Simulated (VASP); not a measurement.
# Li2SbP (P-6m2) in VASP: relaxation of cell and atoms with PBE

Aim: the relaxation of cell and atoms of Li2SbP with PBE.

Everything below comes from runs of VASP 6.6.1. Logs are shortened: lines on timing, memory, paths and dates and some standing lists are left out, and cuts for length are marked.

**1. Starting point**

Symmetry: P-6m2, No. 187, hexagonal system. Conventional cell: a = 3.174 Å, b = 3.174 Å, c = 7.660 Å, α = 90.00°, β = 90.00°, γ = 120.00°. Around Li (site symmetry 3m) lie 3 P at 2.37 Å. Sb (site symmetry -6m2) has 6 Li at 2.96 Å and 6 Sb at 3.17 Å as nearest neighbours. P (site symmetry -6m2) has 6 Li at 2.37 Å as nearest neighbours.

The cell was built by a generator and needn't be a form met in nature.

**2. Relaxation of cell and atoms, PBE**

INCAR

```
SYSTEM = Li2SbP
ALGO = Normal
EDIFF = 1E-6
EDIFFG = -0.02
ENCUT = 600
GGA = PE
IBRION = 2
ISIF = 3
ISMEAR = 0
LASPH = .True.
LCHARG = .False.
LREAL = .False.
LWAVE = .False.
NELM = 80
NSW = 40
PREC = Accurate
SIGMA = 0.05
```

KPOINTS

```
k-points
0
Gamma
  10 10 4
  0 0 0
```

POSCAR

```
Li2SbP
1.0
    3.1744357700      0.0000000000      0.0000000000
   -1.5872178800      2.7491420200      0.0000000000
    0.0000000000      0.0000000000      7.6602488500
Li Sb P
2 1 1
Direct
    0.0000000000      0.0000000000      0.6970943800
    0.0000000000      0.0000000000      0.3029056200
    0.6666666700      0.3333333300      0.0000000000
    0.6666666700      0.3333333300      0.5000000000
```

Potentials or basis: VASP PAW PBE potentials, release 64 (Li_sv, Sb, P).

The run is started by

```console
cat potpaw_PBE.64/Li_sv/POTCAR potpaw_PBE.64/Sb/POTCAR potpaw_PBE.64/P/POTCAR > POTCAR
mpirun -np 1 vasp_std > vasp.out
```

OUTCAR:

```text
SYSTEM = Li2SbP
   EDIFF = 1E-6
   EDIFFG = -0.02
   ENCUT = 600
   GGA = PE
   IBRION = 2
   ISIF = 3
   ISMEAR = 0
   LASPH = .True.
   LREAL = .False.
   NELM = 80
   NSW = 40
   PREC = Accurate

 ion  position               nearest neighbor table
   1  0.000  0.000  0.697-   4 2.37   4 2.37   4 2.37   3 2.96   3 2.96   3 2.96
   2  0.000  0.000  0.303-   4 2.37   4 2.37   4 2.37   3 2.96   3 2.96   3 2.96
   3  0.667  0.333  0.000-   1 2.96   2 2.96   1 2.96   2 2.96   1 2.96   2 2.96
   4  0.667  0.333  0.500-   1 2.37   2 2.37   1 2.37   2 2.37   1 2.37   2 2.37

  LATTYP: Found a hexagonal cell.
 ALAT       =     3.1744357700
 C/A-ratio  =     2.4131056367

  Lattice vectors:

 A1 = (   3.1744357700,   0.0000000000,   0.0000000000)
 A2 = (  -1.5872178800,   2.7491420200,   0.0000000000)
 A3 = (   0.0000000000,   0.0000000000,   7.6602488500)

Analysis of symmetry for initial positions (statically):
=====================================================================
 Subroutine PRICEL returns:
 Original cell was already a primitive cell.

 Routine SETGRP: Setting up the symmetry group for a
 hexagonal supercell.

 Subroutine GETGRP returns: Found 12 space group operations
 (whereof 12 operations were pure point group operations)
 out of a pool of 24 trial point group operations.

The static configuration has the point symmetry D_3h.

Analysis of symmetry for dynamics (positions and initial velocities):
=====================================================================
 Subroutine PRICEL returns:
 Original cell was already a primitive cell.

 Routine SETGRP: Setting up the symmetry group for a
 hexagonal supercell.

 Subroutine GETGRP returns: Found 12 space group operations
 (whereof 12 operations were pure point group operations)
 out of a pool of 24 trial point group operations.

The dynamic configuration has the point symmetry D_3h.

 Subroutine INISYM returns: Found 12 space group operations
 (whereof 12 operations are pure point group operations),
 and found     1 'primitive' translations

----------------------------------------------------------------------------------------

                                     Primitive cell

  volume of cell :      66.8508

  direct lattice vectors                    reciprocal lattice vectors
     3.174435770  0.000000000  0.000000000     0.315016612  0.181874925  0.000000000
    -1.587217880  2.749142020  0.000000000     0.000000000  0.363749851  0.000000000
     0.000000000  0.000000000  7.660248850     0.000000000  0.000000000  0.130544062

  length of vectors
     3.174435770  3.174435768  7.660248850     0.363749851  0.363749851  0.130544062

  position of ions in fractional coordinates (direct lattice)
     0.000000000  0.000000000  0.697094380
     0.000000000  0.000000000  0.302905620
     0.666666670  0.333333330  0.000000000
     0.666666670  0.333333330  0.500000000

  ion indices of the primitive-cell ions
   primitive index   ion index
                 1           1
                 2           2
                 3           3
                 4           4

----------------------------------------------------------------------------------------

 KPOINTS: k-points

Automatic generation of k-mesh.
 Grid dimensions read from file:
 generate k-points for:   10   10    4

 Generating k-lattice:

  Cartesian coordinates                     Fractional coordinates (reciprocal lattice)
     0.031501661  0.018187492  0.000000000     0.100000000  0.000000000  0.000000000
     0.000000000  0.036374985  0.000000000     0.000000000  0.100000000  0.000000000
     0.000000000  0.000000000  0.032636015     0.000000000  0.000000000  0.250000000

  Length of vectors
     0.036374985  0.036374985  0.032636015

  Shift w.r.t. Gamma in fractional coordinates (k-lattice)
     0.000000000  0.000000000  0.000000000

 Subroutine IBZKPT returns following result:
 ===========================================

 Found     42 irreducible k-points:

 Following reciprocal coordinates:
            Coordinates               Weight
  0.000000  0.000000  0.000000      1.000000
  0.100000 -0.000000  0.000000      6.000000
  0.200000 -0.000000  0.000000      6.000000
  0.300000 -0.000000  0.000000      6.000000
  0.400000 -0.000000  0.000000      6.000000
  0.500000 -0.000000  0.000000      3.000000
[... 16 lines left out ...]
  0.300000  0.100000  0.250000     24.000000
  0.400000  0.100000  0.250000     24.000000
 [... further k-points ...]
   k-points           NKPTS =     42   k-points in BZ     NKDIM =     42   number of bands    NBANDS=     12
   number of dos      NEDOS =    301   number of ions     NIONS =      4
   total plane-waves  NPLWV =  50176
   dimension x,y,z NGX =    28 NGY =   28 NGZ =   64
   dimension x,y,z NGXF=    56 NGYF=   56 NGZF=  128
   ions per type =               2   1   1
   NGX,Y,Z   is equivalent  to a cutoff of  14.66, 14.66, 13.89 a.u.
   NGXF,Y,Z  is equivalent  to a cutoff of  29.33, 29.33, 27.78 a.u.
 SYSTEM =  Li2SbP
   PREC   = accura    normal or accurate (medium, high low for compatibility)
   ISTART =      0    job   : 0-new  1-cont  2-samecut
   ICHARG =      2    charge: 1-file 2-atom 10-const
   ISPIN  =      1    spin polarized calculation?
   LNONCOLLINEAR =      F non collinear calculations
   LSORBIT =      F    spin-orbit coupling
   LASPH  =      T    aspherical Exc in radial PAW
   ENCUT  =  600.0 eV  44.10 Ry    6.64 a.u.   6.34  6.34 15.30*2*pi/ulx,y,z
   NELM   =     80;   NELMIN=  2; NELMDL= -5     # of ELM steps
   EDIFF  = 0.1E-05   stopping-criterion for ELM
   LREAL  =      F    real-space projection
   EDIFFG = -.2E-01   stopping-criterion for IOM
   NSW    =     40    number of steps for IOM
   IBRION =      2    ionic relax: 0-MD 1-quasi-New 2-CG
   NFREE  =      1    steps in history (QN), initial steepest desc. (CG)
   ISIF   =      3    stress and relaxation
   ISYM   =      2    0-nonsym 1-usesym 2-fastsym
   POTIM  = 0.5000    time-step for ionic-motion
   TEBEG  =    0.0;   TEEND  =   0.0 temperature during run
   PSTRESS=    0.0 pullay stress
   NELECT =      16.0000    total number of electrons
   NUPDOWN=      -1.0000    fix difference up-down
   EMIN   =  10.00;   EMAX   =-10.00  energy-range for DOS
   EFERMI =   0.00;   METHOD = LEGACY
   ISMEAR =     0;   SIGMA  =   0.05  broadening in eV -4-tet -1-fermi 0-gaus
   EFERMI_NEDOS =   21; number of points for ismear=-14 and -15
   IALGO  =     38    algorithm
   IMIX   =      4    mixing-type and parameters
     AMIX     =   0.40;   BMIX     =  1.00
     AMIX_MAG =   1.60;   BMIX_MAG =  1.00
  volume/ion in A,a.u.               =      16.71       112.78
  Fermi-wavevector in a.u.,A,eV,Ry     =   1.016434  1.920782 14.056704  1.033139
  Thomas-Fermi vector in A             =   2.149778
   LORBIT       =      0    0 simple, 1 ext, 2 COOP (PROOUT), +10 PAW based schemes
   GGA     = PE    functional components
   LHFCALC =     F    Hartree Fock is set to
   AEXX    =    0.0000 exact exchange contribution
   IVDW    =     0    specifies the selected vdW correction
   LEPSILON=     F    determine dielectric tensor
   LRPA    =     F    only Hartree local field effects (RPA)
 conjugate gradient relaxation of ions
 non-spin polarized calculation
 Gauss-broadening in eV      SIGMA  =   0.05
  energy-cutoff  :      600.00
  volume of cell :       66.85
 maximum number of plane-waves:      2255
 NGX is ok and might be reduce to    28
   NGX = 13   NGY = 13   NGZ = 31

--------------------------------------- Ionic step        1  -------------------------------------------

 number of electron      16.0000002 magnetization

 Free energy of the ion-electron system (eV)
  ---------------------------------------------------
  ext. energy  EPLUGINS =         0.00000000
  ---------------------------------------------------
  free energy    TOTEN  =       -13.88549214 eV

  energy without entropy =      -13.88057821  energy(sigma->0) =      -13.88303517

------------------------ aborting loop because EDIFF is reached ----------------------------------------

  FORCE on cell =-STRESS in cart. coord.  units (eV):
  Direction    XX          YY          ZZ          XY          YZ          ZX
  --------------------------------------------------------------------------------------
  -------------------------------------------------------------------------------------
  Total        1.9776781      1.9776781      4.5931321      0.0000000      0.0000000      0.0000000
  in kB       47.3979535     47.3979535    110.0811392      0.0000001      0.0000000      0.0000000
  external PRESSURE =      68.2923487 kB  Pullay stress =       0.0000000 kB
[... 95 lines left out ...]
  FREE ENERGIE OF THE ION-ELECTRON SYSTEM (eV)
  ---------------------------------------------------
  free  energy   TOTEN  =       -14.1345950790 eV

  energy  without entropy=      -14.1289350484  energy(sigma->0) =      -14.13176506

[... ionic steps 4 to 12 ...]

--------------------------------------- Ionic step       13  -------------------------------------------

 number of electron      15.9999997 magnetization

------------------------ aborting loop because EDIFF is reached ----------------------------------------

  FORCE on cell =-STRESS in cart. coord.  units (eV):
  Direction    XX          YY          ZZ          XY          YZ          ZX
  --------------------------------------------------------------------------------------
  -------------------------------------------------------------------------------------
  Total       -0.0195201     -0.0195201      0.0690057     -0.0000000     -0.0000000      0.0000000
  in kB       -0.4224386     -0.4224386      1.4933655     -0.0000000     -0.0000000      0.0000000
  external PRESSURE =       0.2161627 kB  Pullay stress =       0.0000000 kB
[... 61 lines left out ...]
  energy  without entropy=      -14.2527707395  energy(sigma->0) =      -14.25556635

--------------------------------------- Ionic step       15  -------------------------------------------

 number of electron      15.9999995 magnetization

 Free energy of the ion-electron system (eV)
  ---------------------------------------------------
  ext. energy  EPLUGINS =         0.00000000
  ---------------------------------------------------
  free energy    TOTEN  =       -14.25859414 eV

  energy without entropy =      -14.25336061  energy(sigma->0) =      -14.25597737

 E-fermi :   5.3481     XC(G=0):  -9.2535

 val. band max:        5.3292330481   @ k =   0.2000  -0.0000   0.0000
 cond. band min:       5.3497230962   @ k =   0.4000   0.2000   0.2500
 fundamental gap:      0.0204900481
 Fermi energy:         5.3481144020

 k-point     1 :       0.0000    0.0000    0.0000
  band No.  band energies     occupation
      1     -40.9205      2.00000
      2     -40.9201      2.00000
      3      -6.9225      2.00000
      4      -6.2680      2.00000
      5       0.3285      2.00000
      6       2.3068      2.00000
      7       6.4652      0.00000
      8       8.4505      0.00000
      9       8.4505      0.00000
     10      11.7929      0.00000
     11      11.7929      0.00000
     12      12.8163      0.00000
[... 331 lines left out ...]
 k-point    24 :       0.4000    0.1000    0.2500
  band No.  band energies     occupation
      1     -40.9111      2.00000
      2     -40.9107      2.00000
      3      -3.6370      2.00000
      4      -2.9002      2.00000
      5       0.4530      2.00000
      6       1.0413      2.00000
      7       3.1993      2.00000
      8       4.8506      2.00000
      9       5.4675      0.00074
     10       6.5289      0.00000
     11       7.7303      0.00000
     12       8.9155      0.00000

 [... further k-points ...]

------------------------ aborting loop because EDIFF is reached ----------------------------------------

  FORCE on cell =-STRESS in cart. coord.  units (eV):
  Direction    XX          YY          ZZ          XY          YZ          ZX
  --------------------------------------------------------------------------------------
  -------------------------------------------------------------------------------------
  Total       -0.0357041     -0.0357041      0.0156255     -0.0000000     -0.0000000      0.0000000
  in kB       -0.7726161     -0.7726161      0.3381270     -0.0000000     -0.0000000      0.0000000
  external PRESSURE =      -0.4023684 kB  Pullay stress =       0.0000000 kB
[... 19 lines left out ...]
  FREE ENERGIE OF THE ION-ELECTRON SYSTEM (eV)
  ---------------------------------------------------
  free  energy   TOTEN  =       -14.2585941382 eV

  energy  without entropy=      -14.2533606076  energy(sigma->0) =      -14.25597737

 reached required accuracy - stopping structural energy minimisation
```

It took 3.9 min on 1 thread of AMD EPYC 9R45 (Zen 5), shared host; peak memory 0.22 GiB.

What came out:

```yaml
Free_energy: -14.2586 eV
Relaxed_volume: 18.51 Å³/atom
Relaxed_cell: a = 3.141 Å, b = 3.141 Å, c = 8.667 Å, α = 90.00°, β = 90.00°, γ = 120.00°
Space_group_after_relaxing_to_0.05_Å: P-6m2 (No. 187)
Energy_gained_by_relaxing: 93.3 meV/atom
Ionic_steps: 15
Pressure_after_relaxing: 0.0 GPa
Largest_force_after_relaxing: 0.003 eV/Å
Band_gap_on_the_k_mesh: none (metal or under the smearing width)
```

Forces in eV/Å, atoms in the order of the input:
```
Li   0.000  0.000  0.003
Li   0.000  0.000 -0.003
Sb   0.000  0.000  0.000
P    0.000  0.000  0.000
```

The path:
| step | energy change (eV) | largest force (eV/Å) | pressure (GPa) | volume (Å³) |
| --- | --- | --- | --- | --- |
| 1 | 0.0000 | 0.6316 | 6.83 | 66.85 |
| 2 | -0.2344 | 0.3171 | 0.74 | 73.96 |
| 3 | -0.2491 | 0.1743 | -2.28 | 79.43 |
| 4 | -0.2572 | 0.2191 | -1.33 | 77.46 |
| 5 | -0.3236 | 0.1914 | -1.31 | 76.99 |
| 6 | -0.3270 | 0.0105 | -0.37 | 75.17 |
| 7 | -0.3613 | 0.0843 | -1.00 | 76.23 |
| 8 | -0.3621 | 0.0794 | -0.99 | 76.14 |
| 9 | -0.3625 | 0.0737 | -0.98 | 76.05 |
| 10 | -0.3692 | 0.0952 | 0.07 | 74.19 |
| 11 | -0.3692 | 0.0964 | 0.10 | 74.13 |
| 12 | -0.3705 | 0.0788 | 0.08 | 74.11 |
| 13 | -0.3727 | 0.0255 | 0.02 | 74.03 |
| 14 | -0.3729 | 0.0094 | 0.01 | 74.01 |
| 15 | -0.3731 | 0.0032 | -0.04 | 74.04 |

Final structure:
```cif
data_structure
_symmetry_space_group_name_H-M 'P 1'
_symmetry_Int_Tables_number 1
_cell_length_a 3.1407
_cell_length_b 3.1407
_cell_length_c 8.6675
_cell_angle_alpha 90.000
_cell_angle_beta 90.000
_cell_angle_gamma 120.000
_cell_volume 74.04
loop_
_atom_site_label
_atom_site_type_symbol
_atom_site_fract_x
_atom_site_fract_y
_atom_site_fract_z
_atom_site_occupancy
Li1 Li 0.00000 0.00000 0.71372 1
Li2 Li 0.00000 0.00000 0.28628 1
Sb1 Sb 0.66667 0.33333 0.00000 1
P1 P 0.66667 0.33333 0.50000 1
```

Caveat: the cutoff is under 1.25 times the usual one of these potentials, so pressure, stress and relaxed cells hold a basis-set (Pulay) error. The run has no spin-orbit coupling, so splittings on Sb are missing.

**3. The reference run**

An earlier run on the cell as given: functional PBE; potentials or basis VASP PAW PBE potentials, release 64 (Li_sv, Sb, P); cutoff 520 eV; k mesh 10 × 10 × 4; occupations fermi-dirac, width 0.05 eV; no spin polarisation.

- Largest force: 0.622 eV/Å
- Band gap on the k mesh: none (metal or under the smearing width)
